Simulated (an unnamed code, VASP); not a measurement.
**Ga8AsP7 (random alloy of the zinc-blende GaP-GaAs line, x = 0.125): VASP beside the unnamed code**

Wanted: the spread between two codes on one cell, functional and k mesh. Of the first pair: The structure shown is the start of the unnamed-code relaxation below; VASP solves that cell, so the two are compared at the walk's first step.

Method: plane waves, with VASP 6.6.1 beside it; PBE, in the unnamed code.

## (1) Starting point

The cell holds 64 atoms: 32 Ga, 28 P and 4 As. Its edges and angles: a = 11.080 Å, b = 11.080 Å, c = 11.080 Å, α = 90.0°, β = 90.0°, γ = 90.0°. It derives from GaP (zinc-blende GaP-GaAs), repeated 2×2×2. Zinc-blende GaP-GaAs: 64 atoms, 4 of 32 P sites given to As at random, cell and internal coordinates interpolated linearly between the end members (Vegard's rule); (so at first; earlier steps may have moved the atoms), displaced by a Gaussian of 0.02 A. Lattice constants are starting values near those of PBE.

## (2) the unnamed code: relaxation, PBE

The unnamed code runs on its default PAW (the set named soft_2) files.

The two programs are compared at the cell with which this relaxation starts, whose forces are those of its first step.

input.yaml

```yaml
crystal:
  lattice:
    - [11.08, 0.0, 0.0]
    - [0.0, 11.08, 0.0]
    - [0.0, 0.0, 11.08]
  atoms:
    - { symbol: Ga, position: [0.00293, 0.9989, 0.99905] }
    - { symbol: P, position: [0.12306, 0.12656, 0.12085] }
    - { symbol: Ga, position: [0.00315, 0.24863, 0.25058] }
    - { symbol: P, position: [0.12455, 0.37764, 0.37128] }
    - { symbol: Ga, position: [0.24942, 0.99931, 0.25205] }
    - { symbol: P, position: [0.37301, 0.12469, 0.37342] }
    - { symbol: Ga, position: [0.25008, 0.25105, 0.99801] }
    - { symbol: P, position: [0.37707, 0.37663, 0.12591] }
    - { symbol: Ga, position: [0.00163, 0.99877, 0.49978] }
    - { symbol: P, position: [0.12331, 0.12452, 0.62596] }
    - { symbol: Ga, position: [0.99875, 0.24928, 0.74876] }
    - { symbol: P, position: [0.12347, 0.37379, 0.87498] }
    - { symbol: Ga, position: [0.24798, 0.00042, 0.753] }
    - { symbol: P, position: [0.37634, 0.12465, 0.8734] }
    - { symbol: Ga, position: [0.24865, 0.25305, 0.50009] }
    - { symbol: P, position: [0.37385, 0.37534, 0.62879] }
    - { symbol: Ga, position: [0.00022, 0.50111, 0.00054] }
    - { symbol: P, position: [0.12436, 0.62294, 0.12437] }
    - { symbol: Ga, position: [0.99962, 0.75106, 0.25151] }
    - { symbol: P, position: [0.12668, 0.87552, 0.3766] }
    - { symbol: Ga, position: [0.24864, 0.50226, 0.25093] }
    - { symbol: As, position: [0.37446, 0.62588, 0.37486] }
    - { symbol: Ga, position: [0.25204, 0.75274, 0.00395] }
    - { symbol: P, position: [0.37248, 0.87239, 0.12409] }
    - { symbol: Ga, position: [0.00029, 0.50158, 0.50057] }
    - { symbol: P, position: [0.12135, 0.62445, 0.62649] }
    - { symbol: Ga, position: [0.00042, 0.75138, 0.7496] }
    - { symbol: P, position: [0.12464, 0.87534, 0.87574] }
    - { symbol: Ga, position: [0.25036, 0.50021, 0.74879] }
    - { symbol: As, position: [0.37568, 0.62522, 0.87704] }
    - { symbol: Ga, position: [0.25216, 0.75033, 0.49932] }
    - { symbol: P, position: [0.37385, 0.87576, 0.62514] }
    - { symbol: Ga, position: [0.49938, 8.0e-05, 0.99888] }
    - { symbol: P, position: [0.62626, 0.12419, 0.12721] }
    - { symbol: Ga, position: [0.50073, 0.25107, 0.24802] }
    - { symbol: P, position: [0.62531, 0.37634, 0.37328] }
    - { symbol: Ga, position: [0.74952, 6.0e-05, 0.24752] }
    - { symbol: P, position: [0.87557, 0.12653, 0.37345] }
    - { symbol: Ga, position: [0.75063, 0.24763, 0.99993] }
    - { symbol: P, position: [0.87208, 0.37702, 0.12574] }
    - { symbol: Ga, position: [0.49996, 0.9986, 0.5023] }
    - { symbol: P, position: [0.62855, 0.12165, 0.62723] }
    - { symbol: Ga, position: [0.50294, 0.25061, 0.74784] }
    - { symbol: As, position: [0.62656, 0.37467, 0.87391] }
    - { symbol: Ga, position: [0.74778, 0.00099, 0.75143] }
    - { symbol: P, position: [0.87387, 0.12594, 0.87293] }
    - { symbol: Ga, position: [0.75145, 0.25008, 0.49966] }
    - { symbol: As, position: [0.87482, 0.37657, 0.62635] }
    - { symbol: Ga, position: [0.50096, 0.50025, 0.00014] }
    - { symbol: P, position: [0.62612, 0.62542, 0.12623] }
    - { symbol: Ga, position: [0.49944, 0.7456, 0.25188] }
    - { symbol: P, position: [0.62895, 0.8758, 0.37482] }
    - { symbol: Ga, position: [0.74975, 0.49979, 0.25003] }
    - { symbol: P, position: [0.87297, 0.62407, 0.3732] }
    - { symbol: Ga, position: [0.75045, 0.74946, 0.00089] }
    - { symbol: P, position: [0.87468, 0.87678, 0.12539] }
    - { symbol: Ga, position: [0.50395, 0.49658, 0.49883] }
    - { symbol: P, position: [0.62663, 0.62956, 0.62455] }
    - { symbol: Ga, position: [0.50008, 0.74959, 0.7524] }
    - { symbol: P, position: [0.62448, 0.87623, 0.87442] }
    - { symbol: Ga, position: [0.7477, 0.50057, 0.75091] }
    - { symbol: P, position: [0.87733, 0.6248, 0.87389] }
    - { symbol: Ga, position: [0.75102, 0.75043, 0.50051] }
    - { symbol: P, position: [0.87487, 0.87709, 0.62567] }
kpoints:
  mp_grid: { grid: [1, 1, 1] }
hamiltonian:
  xc: pbe
scf:
  occupations: { method: fermi_dirac, width: 0.025 }
output:
  forces: true
relax:
  f_tol: 0.04
  max_steps: 150
  cell: {}
```

On the command line:

```console
$ dft run input.yaml --threads 4 --pin off --max-ram 8192MiB --backend cpu --events-out ev --progress --plain --runs-dir out
```

Numbers of over 12 decimals in the logs are rounded to 6 here.

Log:

```text
Engine: dft, aarch64-unknown-linux-gnu
Pseudopotentials: kind: paw
Pseudopotential: Ga, paw, valence charge 13, recommended cutoff 420 eV (normal), Ga.paw
Pseudopotential: P, paw, valence charge 5, recommended cutoff 420 eV (normal), P.paw
Pseudopotential: As, paw, valence charge 15, recommended cutoff 420 eV (normal), As.paw
Functional definition: PBE
  parameter kappa = 0.804
  parameter beta = 0.066725
  exchange = pbe_x(kappa = kappa, mu = beta*pi^2/3)
  correlation = pbe_c(beta = beta)
Crystal: 64 atoms, lattice volume = 1360.252 Å³
Basis set: ecut = 420 eV, 26745 PW (Γ), exchange–correlation on 150×150×150 points (8 copies of the dense FFT grid, shifted against one another)
Bands: 372, of which v1, the nominal top of the filled ones, is band 308 counted from 1 (307 counted from 0)
Symmetry: 1 space group operations
Space group: P1 (ITA 1), of the structure as read, at distance tolerance 1.1e-4 Å
k-points: 1
Non-local potential: Ga, projectors of the file, l = 0: 2, l = 1: 2, l = 2: 3, l = 3: 1
Non-local potential: P, projectors of the file, l = 0: 2, l = 1: 2, l = 2: 2
Non-local potential: As, projectors of the file, l = 0: 2, l = 1: 2, l = 2: 3, l = 3: 1
PAW form: soft (Blöchl's): semilocal exchange-correlation on the pseudo side does not see the compensation charge
PAW one-centre angular grid: Ga, 590 points (default); XC on 64 Gauss nodes
PAW one-centre angular grid: P, 110 points (default); XC on 64 Gauss nodes
PAW one-centre angular grid: As, 590 points (default); XC on 64 Gauss nodes
Initial density: superposition of atomic densities (neutral atoms: chi_scale 0, normalization atom), corrected by the library's trained network
Initial wavefunctions: pseudopotential atomic-orbital guess
Functional: x = pbe(κ = 0.804, μ = 0.219515), c = pbe(β = 0.066725)
SCF iter   1: F=—  HF=-161661.255588 eV  |F-HF|=—  |Δ(HF+E_count)|=         —  Δρ=1.71e-3  dr2=2.90e-2  ethr=1.77e-3  ⟨swp⟩=7.0  Hψ=1448  notcnv=0  defer=14
preconditioner: auto → Resta (q_TF=auto, 2.391 Å⁻¹)  ε∞=4.1  [insulator: Δε(μ)=1.337 eV  Ē_g=13.826 eV  σ=0.025 eV  W_gap=1.00  n_scr=304 (ndim 8)  ℏωp=24.2 eV  f_vac=0.024  D(μ)=0.00/eV (n_scr^D=0)  ε∞_Penn≈4.1]
SCF iter   2: F=—  HF=-161661.192775 eV  |F-HF|=—  |Δ(HF+E_count)|=   6.28e-2  Δρ=6.74e-4  dr2=8.16e-3  ethr=4.71e-6  ⟨swp⟩=3.0  Hψ=805  notcnv=0  defer=35
SCF iter   3: F=—  HF=-161661.192196 eV  |F-HF|=—  |Δ(HF+E_count)|=   5.79e-4  Δρ=4.10e-4  dr2=1.18e-3  ethr=1.33e-6  ⟨swp⟩=2.0  Hψ=607  notcnv=0  defer=35
SCF iter   4: F=—  HF=-161661.191783 eV  |F-HF|=—  |Δ(HF+E_count)|=   4.13e-4  Δρ=1.37e-4  dr2=1.95e-4  ethr=1.91e-7  ⟨swp⟩=2.0  Hψ=607  notcnv=0  defer=35
SCF iter   5: F=—  HF=-161661.191816 eV  |F-HF|=—  |Δ(HF+E_count)|=   3.29e-5  Δρ=3.10e-5  dr2=1.58e-5  ethr=3.17e-8  ⟨swp⟩=2.0  Hψ=627  notcnv=0  defer=35
SCF iter   6: F=—  HF=-161661.191170 eV  |F-HF|=—  |Δ(HF+E_count)|=   6.45e-4  Δρ=1.50e-5  dr2=2.72e-6  ethr=2.56e-9  ⟨swp⟩=2.0  Hψ=627  notcnv=0  defer=35
SCF iter   7: F=—  HF=-161661.191171 eV  |F-HF|=—  |Δ(HF+E_count)|=   4.49e-7  Δρ=6.74e-6  dr2=5.03e-7  ethr=4.42e-10  ⟨swp⟩=3.0  Hψ=630  notcnv=0  defer=35
SCF iter   8: F=-161661.191171 eV  HF=-161661.191171 eV  |F-HF|=4.25e-8  |Δ(HF+E_count)|=   5.48e-7  Δρ=2.04e-6  dr2=6.13e-8  ethr=1.62e-11  ⟨swp⟩=4.0  Hψ=1300  notcnv=0
SCF 1 converged in 8 iterations: F = -161661.191171 eV  dr2 = 6.13e-8
  greatest PAW one-centre occupation: 0.999 electrons in one spin orbital (limit 2), on the As atom at site 21 (counted from 0), in its partial waves of l = 2
relax step   1: F+E_penalty+E_count = -161661.19117124 eV  Δ(F+E_penalty+E_count) = +0.000e0 eV  max|allowed force component| = 1.011e0 eV/Å  Δτ_max = 0.0000 Å  P = +0.282 GPa  Ω = 1360.252 Å³  (8 SCF iters, dr2 threshold 1.00e-7 eV, accepted)
Crystal: 64 atoms, lattice volume = 1362.218 Å³
Basis set: ecut = 420 eV, 26751 PW (Γ), exchange–correlation on 150×150×150 points (8 copies of the dense FFT grid, shifted against one another)
Initial density: handed on by an earlier stage of this run
Initial wavefunctions: those handed on with the density
iter 1 solved again at ethr=2.48e-5 eV; its pass at ethr=3.10e-3 eV (dr2=1.53e-1 eV) is discarded
SCF iter   1: F=—  HF=-161661.838145 eV  |F-HF|=—  |Δ(HF+E_count)|=         —  Δρ=5.07e-3  dr2=1.54e-1  ethr=2.48e-5  ⟨swp⟩=5.0  Hψ=1731  notcnv=0  defer=7
preconditioner: auto → Resta (q_TF=auto, 2.390 Å⁻¹)  ε∞=4.0  [insulator: Δε(μ)=1.335 eV  Ē_g=13.833 eV  σ=0.025 eV  W_gap=1.00  n_scr=304 (ndim 8)  ℏωp=24.1 eV  f_vac=0.024  D(μ)=0.00/eV (n_scr^D=0)  ε∞_Penn≈4.0]
SCF iter   2: F=—  HF=-161661.821804 eV  |F-HF|=—  |Δ(HF+E_count)|=   1.63e-2  Δρ=2.61e-3  dr2=4.07e-2  ethr=2.48e-5  ⟨swp⟩=5.0  Hψ=477  notcnv=0  defer=6
SCF iter   3: F=—  HF=-161661.822147 eV  |F-HF|=—  |Δ(HF+E_count)|=   3.42e-4  Δρ=3.69e-4  dr2=1.94e-3  ethr=6.60e-6  ⟨swp⟩=3.0  Hψ=736  notcnv=0  defer=51
[...]
atom  12  P     -0.00160399    -0.00085546    -0.00071406
  atom  13  Ga    -0.00007589     0.00055404    -0.00269499
  atom  14  P     -0.00398658    -0.00152891     0.00159276
  atom  15  Ga     0.00609351    -0.00475220     0.00169889
  atom  16  P      0.00057616     0.00245234    -0.00175555
  atom  17  Ga     0.00348266    -0.00458422    -0.00299969
  atom  18  P     -0.00169581     0.00258738    -0.00074713
  atom  19  Ga     0.00383964    -0.00211409    -0.00372569
  atom  20  P     -0.00226799    -0.00140990     0.00224623
  atom  21  Ga    -0.00437605    -0.00954740    -0.00410853
  atom  22  As     0.00587478     0.00925421     0.00243952
  atom  23  Ga    -0.00183230    -0.00420718    -0.00405051
  atom  24  P     -0.00076187    -0.00207163    -0.00567962
  atom  25  Ga     0.00480006     0.00600017     0.00357862
  atom  26  P     -0.00281364     0.00053811    -0.00166321
  atom  27  Ga     0.00108433    -0.00317738    -0.00265515
  atom  28  P     -0.00172068     0.00246827     0.00196591
  atom  29  Ga    -0.00272216     0.00130248     0.00360964
  atom  30  As     0.00309274    -0.00058470     0.00570077
  atom  31  Ga    -0.00537604    -0.00389292     0.00481054
  atom  32  P      0.00255009     0.00222359    -0.00248048
  atom  33  Ga     0.00352507    -0.00182362     0.00435067
  atom  34  P      0.00188494     0.00225666    -0.00277767
  atom  35  Ga     0.00218814    -0.00211944     0.00122826
[...]
atom  57  Ga    -0.00573574     0.00086012     0.00081683
  atom  58  P      0.00358850    -0.00351731    -0.00023787
  atom  59  Ga     0.00021507     0.00278059    -0.00341615
  atom  60  P     -0.00014829     0.00147982     0.00049127
  atom  61  Ga     0.00058904     0.01251330    -0.00337593
  atom  62  P     -0.00598022    -0.00097812    -0.00097470
  atom  63  Ga     0.00279723     0.01089676    -0.00172021
  atom  64  P     -0.00040535    -0.00042401    -0.00034039
  max |Σ_I F_I| component: 6.92e-7 eV/Å
--- Stress (GPa, compression-positive) ---
       -0.000430      -0.005426       0.004998
       -0.005426      -0.001015      -0.004435
        0.004998      -0.004435      -0.003828
  P = ⅓ Tr σ = -0.0018 GPa (-0.018 kbar)
--- Relaxed structure (3 steps of the walk, 3 accepted, 1 SCFs on fresh bases) ---
  F+E_penalty+E_count = -161661.87445750 eV   max|allowed force component| = 1.251e-2 eV/Å   (the final SCF, on the basis selected at the relaxed cell)
  cell:  # Å, volume = 1362.4917 Å³
    - [11.085583, 0.000771892, -0.000329591]
    - [0.000771892, 11.086224, 0.000445614]
    - [-0.000329591, 0.000445614, 11.086429]
  atoms:
    - { symbol: Ga, position: [0.00021599, 0.999776, 1.000755] }
    - { symbol: P, position: [0.125163, 0.125094, 0.125141] }
    - { symbol: Ga, position: [0.000183465, 0.249608, 0.250386] }
    - { symbol: P, position: [0.125028, 0.374116, 0.374026] }
    - { symbol: Ga, position: [0.250055, 1.000910, 0.250658] }
    - { symbol: P, position: [0.375010, 0.125103, 0.374992] }
    - { symbol: Ga, position: [0.250443, 0.249623, 0.999974] }
    - { symbol: P, position: [0.374044, 0.373142, 0.126164] }
    - { symbol: Ga, position: [-0.000415182, 1.000574, 0.500204] }
    - { symbol: P, position: [0.125896, 0.124144, 0.625012] }
    - { symbol: Ga, position: [1.002939, 0.246424, 0.753306] }
    - { symbol: P, position: [0.125006, 0.374169, 0.876043] }
    - { symbol: Ga, position: [0.250090, -3.647295501814158e-5, 0.750621] }
    - { symbol: P, position: [0.374210, 0.124216, 0.875093] }
    - { symbol: Ga, position: [0.249648, 0.249541, 0.499058] }
    - { symbol: P, position: [0.374112, 0.373078, 0.623962] }
    - { symbol: Ga, position: [-0.000324559, 0.500287, -0.000125878] }
    - { symbol: P, position: [0.123125, 0.625487, 0.125243] }
    - { symbol: Ga, position: [0.999440, 0.750877, 0.250181] }
    - { symbol: P, position: [0.124102, 0.876435, 0.375077] }
    - { symbol: Ga, position: [0.246858, 0.497128, 0.247020] }
    - { symbol: As, position: [0.375115, 0.625273, 0.375004] }
    - { symbol: Ga, position: [0.246472, 0.754056, 0.00333654] }
    - { symbol: P, position: [0.375069, 0.877444, 0.125243] }
    - { symbol: Ga, position: [0.00326309, 0.503552, 0.495745] }
    - { symbol: P, position: [0.124184, 0.626419, 0.624903] }
    - { symbol: Ga, position: [9.402271911302453e-5, 0.751059, 0.750542] }
    - { symbol: P, position: [0.124177, 0.876381, 0.875241] }
    - { symbol: Ga, position: [0.246847, 0.496902, 0.746823] }
    - { symbol: As, position: [0.373981, 0.626302, 0.875045] }
    - { symbol: Ga, position: [0.247528, 0.754074, 0.503059] }
    - { symbol: P, position: [0.375065, 0.877339, 0.625030] }
    - { symbol: Ga, position: [0.500144, 0.000797802, 0.999548] }
    - { symbol: P, position: [0.625216, 0.124098, 0.126077] }
    - { symbol: Ga, position: [0.499614, 0.249479, 0.250196] }
    - { symbol: P, position: [0.625220, 0.373999, 0.373991] }
    - { symbol: Ga, position: [0.750641, -0.000337055, 0.250023] }
    - { symbol: P, position: [0.875259, 0.124041, 0.373993] }
    - { symbol: Ga, position: [0.753865, 0.246480, 1.003439] }
    - { symbol: P, position: [0.876213, 0.375036, 0.126099] }
    - { symbol: Ga, position: [0.499650, 0.999849, 0.498938] }
    - { symbol: P, position: [0.624302, 0.123158, 0.623938] }
    - { symbol: Ga, position: [0.496885, 0.246347, 0.747253] }
    - { symbol: As, position: [0.625167, 0.374169, 0.875995] }
    - { symbol: Ga, position: [0.750581, 0.00032657, 0.750092] }
    - { symbol: P, position: [0.876103, 0.123081, 0.876114] }
    - { symbol: Ga, position: [0.747560, 0.246444, 0.496728] }
    - { symbol: As, position: [0.876270, 0.375176, 0.624013] }
    - { symbol: Ga, position: [0.499614, 0.500344, 0.00702332] }
    - { symbol: P, position: [0.627197, 0.626386, 0.126136] }
    - { symbol: Ga, position: [0.503301, 0.753988, 0.247443] }
    - { symbol: P, position: [0.626167, 0.876267, 0.374961] }
    - { symbol: Ga, position: [0.750894, 0.500139, 0.250528] }
    - { symbol: P, position: [0.875156, 0.626344, 0.374019] }
    - { symbol: Ga, position: [0.750825, 0.750908, 0.000146211] }
    - { symbol: P, position: [0.875235, 0.875409, 0.125149] }
    - { symbol: Ga, position: [0.503376, 0.496853, 0.502982] }
    - { symbol: P, position: [0.626087, 0.627303, 0.624073] }
    - { symbol: Ga, position: [0.502844, 0.754145, 0.747075] }
    - { symbol: P, position: [0.626135, 0.876320, 0.875181] }
    - { symbol: Ga, position: [0.750878, 0.506822, 0.750654] }
    - { symbol: P, position: [0.876354, 0.627421, 0.876174] }
    - { symbol: Ga, position: [0.750747, 0.750778, 0.499141] }
    - { symbol: P, position: [0.875164, 0.875383, 0.625008] }
```

The job ended after 60 s (4 threads of Arm Neoverse V1, shared host; peak memory 1.7 GiB).

(Part 1 of 2 ends here.)

[Lines on the potential files, build, host, timing and source positions are cut from VASP's logs without a mark.]

[Logs are printed without paths, hosts, clocks, repeated set-up lines and the standing remarks that a program may print on its own settings, such as how far it seeks lower states.]

[Hosts, paths, dates, database ids (printed as entryN), source tags and the programs' standing remarks are cut or masked in the printed files.]

[VASP runs that did not converge can be left out without a line of their own.]
